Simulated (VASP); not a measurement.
VASP runs on Hf$_{2}$Ge (space group I4/mcm) share one base input (PBEsol GGA, plane waves, VASP's PBE PAW potentials (set 64)) and change the settings named in each case.

File POSCAR:
```
Hf2Ge
1
   -3.2580300000     3.2580300000     2.6205400000
    3.2580300000    -3.2580300000     2.6205400000
    3.2580300000     3.2580300000    -2.6205400000
Hf Ge
4 2
Direct
  0.3442400000   0.1557600000   0.5000000000
  0.6557600000   0.8442400000   0.5000000000
  0.1557600000   0.6557600000   0.8115200000
  0.8442400000   0.3442400000   0.1884800000
  0.2500000000   0.2500000000   0.0000000000
  0.7500000000   0.7500000000   0.0000000000
```

File KPOINTS:
```
Automatic mesh
0
Gamma
5 5 5
0 0 0
```

**INCAR**
```
! general
SYSTEM  = Hf2Ge
PREC    = Accurate
ENCUT   = 300
LREAL   = .FALSE.
LASPH   = .TRUE.

! electronic loop
EDIFF   = 1E-6
NELM    = 100
ALGO    = Normal
LMAXMIX = 6

! smearing
ISMEAR  = 0
SIGMA   = 0.1

! functional
GGA     = PS

! ions
ISIF    = 2

! output
LWAVE   = .FALSE.
LCHARG  = .FALSE.
```

POTCAR, in this order: Hf_pv Ge_d (PBE.64 set). Program: vasp_std.

| change | E(σ→0) (eV/atom) | pressure (GPa) | largest force (eV/Å) | −TS (eV) |
|---|---|---|---|---|
| base run | -9.3598 | 0.60 | 0.121 | -0.0123 |
| GGA removed, POTCAR Hf_pv Ge_d (LDA.64 set) | -9.5828 | [?] | 0.111 | -0.0129 |
| GGA_COMPAT = .FALSE., LNONCOLLINEAR = .TRUE., LSORBIT = .TRUE., MAGMOM = 0.0 0.0 0.0 0.0 0.0 0.0 0.0 0.0 0.0 0.0 0.0 0.0 0.0 0.0 0.0 0.0 0.0 0.0, program vasp_ncl | -9.8160 | 0.45 | 0.116 | -0.0127 |
| KPOINTS 7×7×7 Γ-centred mesh | -9.3622 | 0.69 | 0.000 | -0.0173 |

Task: One entry is withheld; supply it.

Result: 
- GGA removed, POTCAR Hf_pv Ge_d (LDA.64 set), pressure (GPa): -3.11

Energies of different potentials or functionals have different zeros.  Unless said otherwise, spin-orbit coupling is left out, though it shifts the bands of the heavy elements here. At 300 eV the pressure can carry a Pulay error. The 5×5×5 mesh is too coarse for forces and −TS: the base run's force of 0.121 eV/Å all but vanishes at 7×7×7, and −TS moves more with the mesh than with the functional or spin-orbit coupling.

Left out are runs that ran out of time, are held back, or changed the cell or the kind of run, fixed moments of cells without a moment, rows past the twelfth, gaps on odd meshes, pressures of charged cells and columns that move by less than the noise.

The structure comes from a computed database's Hf2Ge entry (I4/mcm); how it stands against other phases isn't given here. The cell was not relaxed at this level, and its lattice was scaled by up to 2.5 %.
